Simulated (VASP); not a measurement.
Calculation: PBE GGA + U (Dudarev), VASP's PBE PAW potentials (set 64) (plane waves; VASP).

A VASP calculation is set up with these files.

### INCAR
```
LASPH  =  T   # aspherical one-centre terms
ISMEAR  =  1
LDAUU  =  5.0 0
SIGMA  =  0.1
ENCUT  =  400   # plane-wave cut-off (eV)
GGA  =  PE
LDAUPRINT  =  1
LCHARG  =  F
LDAUTYPE  =  2
EDIFF  =  1E-6
LORBIT  =  10
LWAVE  =  F
LDAUJ  =  0 0
ISIF  =  2   # forces and stress, cell fixed
NELM  =  100   # most electronic steps
ALGO  =  Normal
LDAUL  =  2 -1
SYSTEM  =  TiSe2
PREC  =  Accurate
LREAL  =  F
LDAU  =  T
LMAXMIX  =  4
```

**KPOINTS**
```
Automatic
0
gamma
9 9 5
```

### POSCAR
```
TiSe2
12.020
  0.1472545757  -0.2550524126   0.0000000000
  0.1472545757   0.2550524126   0.0000000000
  0.0000000000   0.0000000000   0.5000000000
Ti Se
1 2
Cart
  0.0000000000   0.0000000000   0.0000000000
  0.1472545757   0.0850176409   0.1275000000
  0.1472545757  -0.0850176409   0.3725000000
```

POTCAR, in this order: Ti_sv Se (PBE.64 set). Program: vasp_std.

What VASP printed:

OSZICAR:
```
       N       E                     dE             d eps       ncg     rms          rms(c)
DAV:   1     0.177665176103E+03    0.17767E+03   -0.10095E+04  1600   0.121E+03
DAV:   2    -0.263889008460E+01   -0.18030E+03   -0.17834E+03  1800   0.333E+02
DAV:   3    -0.185855659787E+02   -0.15947E+02   -0.15734E+02  2480   0.927E+01
DAV:   4    -0.189584388025E+02   -0.37287E+00   -0.37269E+00  2032   0.145E+01
DAV:   5    -0.189747833961E+02   -0.16345E-01   -0.16343E-01  2456   0.242E+00    0.128E+01
DAV:   6    -0.153719717950E+02    0.36028E+01   -0.39788E+01  2232   0.522E+01    0.815E+00
DAV:   7    -0.148885300355E+02    0.48344E+00   -0.13650E+01  2248   0.269E+01    0.409E+00
DAV:   8    -0.150046641728E+02   -0.11613E+00   -0.60459E+00  2104   0.177E+01    0.413E+00
DAV:   9    -0.147913949303E+02    0.21327E+00   -0.33668E+00  2232   0.136E+01    0.103E+00
DAV:  10    -0.147789319508E+02    0.12463E-01   -0.22225E-01  2096   0.323E+00    0.217E-01
DAV:  11    -0.147835610742E+02   -0.46291E-02   -0.26256E-02  2440   0.103E+00    0.432E-01
DAV:  12    -0.147805401365E+02    0.30209E-02   -0.18256E-02  2280   0.102E+00    0.666E-02
DAV:  13    -0.147807040348E+02   -0.16390E-03   -0.55195E-04  2200   0.190E-01    0.698E-02
DAV:  14    -0.147806255036E+02    0.78531E-04   -0.62040E-04  2368   0.191E-01    0.190E-02
DAV:  15    -0.147806289597E+02   -0.34560E-05   -0.32405E-05  2056   0.447E-02    0.129E-02
DAV:  16    -0.147806268687E+02    0.20910E-05   -0.15353E-05  1896   0.305E-02    0.196E-03
DAV:  17    -0.147806267625E+02    0.10618E-06   -0.27547E-07   920   0.540E-03
   1 F= -.14780627E+02 E0= -.14780599E+02  d E =-.822257E-04
```

**OUTCAR**
```
------------------------ aborting loop because EDIFF is reached ----------------------------------------
  FORCE on cell =-STRESS in cart. coord.  units (eV):
  Direction    XX          YY          ZZ          XY          YZ          ZX
  --------------------------------------------------------------------------------------
  Total        2.3033072      2.3033073      2.1294254      0.0000000      0.0000000      0.0000000
  in kB       56.5784196     56.5784222     52.3071892      0.0000000      0.0000000      0.0000000
  external PRESSURE =      55.1546770 kB  Pullay stress =       0.0000000 kB
  volume of cell :       65.22
      direct lattice vectors                 reciprocal lattice vectors
     1.770000000 -3.065730000  0.000000000     0.282485876 -0.163093293  0.000000000
     1.770000000  3.065730000  0.000000000     0.282485876  0.163093293  0.000000000
     0.000000000  0.000000000  6.010000000     0.000000000  0.000000000  0.166389351
  FREE ENERGIE OF THE ION-ELECTRON SYSTEM (eV)
  ---------------------------------------------------
  free  energy   TOTEN  =       -14.7806267625 eV

  energy  without entropy=      -14.7805445368  energy(sigma->0) =      -14.78059935

 total charge

# of ion       s       p       d       tot
------------------------------------------
    1        2.197   6.190   1.635  10.022
    2        1.471   2.395   0.035   3.902
    3        1.471   2.395   0.035   3.902
--------------------------------------------------
tot          5.139  10.980   1.706  17.826
```
(Selected blocks of OUTCAR.)

The compound is TiSe2 in the 1T layered structure. The cell was not relaxed at this level. The run is one of a series of settings (LDAU = .TRUE., LDAUJ = 0 0, LDAUL = 2 -1, LDAUTYPE = 2, LDAUU = 5.0 0 against the base run), some of them coarse on purpose.
